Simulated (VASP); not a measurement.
## BaIn2As2: relaxation of cell and atoms with PBE

BaIn2As2:

```
CELL_PARAMETERS angstrom
10.27460 0.00000 0.00000
0.00000 4.30050 0.00000
-1.29377 0.00000 13.26878
ATOMIC_POSITIONS crystal
Ba 0.18569 0.50000 0.78568
Ba 0.81431 0.50000 0.21432
Ba 0.50000 0.00000 0.00000
Ba 0.00000 0.00000 0.50000
In 0.20223 0.50000 0.33263
In 0.79777 0.50000 0.66737
In 0.41230 0.50000 0.22312
In 0.58770 0.50000 0.77688
In 0.11549 0.00000 0.06875
In 0.88451 0.00000 0.93125
In 0.39372 0.00000 0.55810
In 0.60628 0.00000 0.44190
As 0.23360 0.50000 0.53432
As 0.76640 0.50000 0.46568
As 0.26970 0.50000 0.03730
As 0.73030 0.50000 0.96270
As 0.05609 0.00000 0.26356
As 0.94391 0.00000 0.73644
As 0.57209 0.00000 0.23923
As 0.42791 0.00000 0.76077
```

The cell comes from a database or a generator and needn't be the stable form of this composition.

* Program: VASP 6.6.1
* Task: relaxation of cell and atoms
* Functional: PBE
* Potentials or basis: VASP PAW PBE potentials, release 64 (Ba_sv, In, As)
* Cutoff: 300 eV
* k mesh: 2 × 3 × 1
* Occupations: gaussian, width 0.03 eV
* Spin: no spin polarisation
* Further INCAR settings: ALGO = Normal; EDIFF = 1e-06; IBRION = 2; EDIFFG = -0.01; NSW = 90; ISIF = 3

| Item | Value |
| --- | --- |
| Relaxed volume | 31.12 Å³/atom |
| Relaxed cell | a = 10.394 Å, b = 4.460 Å, c = 13.486 Å, α = 90.00°, β = 95.47°, γ = 90.00° |
| Space group after relaxing (to 0.05 Å) | P2/m (No. 10) |
| Energy gained by relaxing | 20.9 meV/atom |
| Ionic steps | 27 |
| Pressure after relaxing | 0.0 GPa |
| Largest force after relaxing | 0.009 eV/Å |
| Band gap on the k mesh | 0.45 eV, direct |

Forces in eV/Å, atoms in the order of the input:
```
Ba   0.001  0.000  0.000
Ba  -0.001  0.000  0.000
Ba   0.000  0.000  0.000
Ba   0.000  0.000  0.000
In  -0.007  0.000 -0.003
In   0.007  0.000  0.003
In   0.000  0.000 -0.004
In   0.000  0.000  0.004
In  -0.004  0.000  0.002
In   0.004  0.000 -0.002
In   0.008  0.000 -0.005
In  -0.008  0.000  0.005
As  -0.002  0.000 -0.004
As   0.002  0.000  0.004
As  -0.002  0.000  0.004
As   0.002  0.000 -0.004
As   0.002  0.000 -0.008
As  -0.002  0.000  0.008
As  -0.002  0.000  0.006
As   0.002  0.000 -0.006
```

Step by step:
```tsv
step	energy change (eV)	largest force (eV/Å)	pressure (GPa)	volume (Å³)
1	0.0000	0.4317	2.91	586.29
2	-0.3278	0.2399	-0.80	632.60
3	-0.3539	0.1942	-0.09	622.01
4	-0.3711	0.1500	-0.04	621.37
5	-0.3829	0.0848	0.06	620.19
6	-0.3913	0.0737	-0.02	621.06
7	-0.3921	0.0688	-0.05	621.44
8	-0.3956	0.0658	0.02	620.44
9	-0.3979	0.0824	0.12	619.00
10	-0.4008	0.0658	0.02	620.44
11	-0.4023	0.0566	-0.12	622.42
12	-0.4044	0.0601	-0.09	622.07
13	-0.4078	0.0714	0.00	621.03
14	-0.4104	0.0521	0.03	620.78
15	-0.4130	0.0458	0.09	620.20
16	-0.4149	0.0441	0.02	621.45
17	-0.4153	0.0539	-0.08	623.25
18	-0.4154	0.0506	-0.05	622.66
19	-0.4163	0.0336	-0.01	622.21
20	-0.4164	0.0258	0.02	621.90
21	-0.4169	0.0170	0.00	622.11
22	-0.4170	0.0248	-0.01	622.27
23	-0.4174	0.0126	0.00	622.23
24	-0.4175	0.0254	0.00	622.18
25	-0.4176	0.0143	0.01	622.08
26	-0.4177	0.0168	0.01	622.01
27	-0.4178	0.0092	-0.01	622.38
```

Final structure:
```
Ba In As
1.0
    10.39413    0.00000    0.00887
     0.00000    4.46019    0.00000
    -1.29685    0.00000   13.42399
Ba In As
4 8 8
Direct
  0.19766 0.50000 0.78063
  0.80234 0.50000 0.21937
  0.50000 0.00000 0.00000
  0.00000 0.00000 0.50000
  0.19321 0.50000 0.32938
  0.80679 0.50000 0.67062
  0.40389 0.50000 0.21996
  0.59611 0.50000 0.78004
  0.11457 0.00000 0.06879
  0.88543 0.00000 0.93121
  0.39248 0.00000 0.55735
  0.60752 0.00000 0.44265
  0.23072 0.50000 0.53353
  0.76928 0.50000 0.46647
  0.26857 0.50000 0.03314
  0.73143 0.50000 0.96686
  0.04344 0.00000 0.26369
  0.95656 0.00000 0.73631
  0.56416 0.00000 0.23889
  0.43584 0.00000 0.76111
```

Levels at points of the mesh, in eV from the valence-band top:
```
           k point  band 49  band 50  band 51  band 52  band 53  band 54  band 55  band 56
(0.00, 0.00, 0.00)    -1.00    -0.90    -0.77    -0.70     0.79     0.99     1.22     1.25
(0.50, 0.00, 0.00)    -0.49    -0.23    -0.18     0.00     0.45     0.52     0.76     0.95
```

Wall time 7 min on 8 MPI ranks on Intel(R) Xeon(R) Platinum 8259CL CPU @ 2.50GHz (Skylake/Cascade Lake) (shared host), peak memory 0.18 GiB a rank.

Caveat: the k mesh is coarse (spacing up to 0.49 Å⁻¹), so the values aren't converged; spin-orbit coupling is left out, which moves the levels of the heavy elements; an odd mesh through Γ misses points on the zone boundary, where band edges often lie.
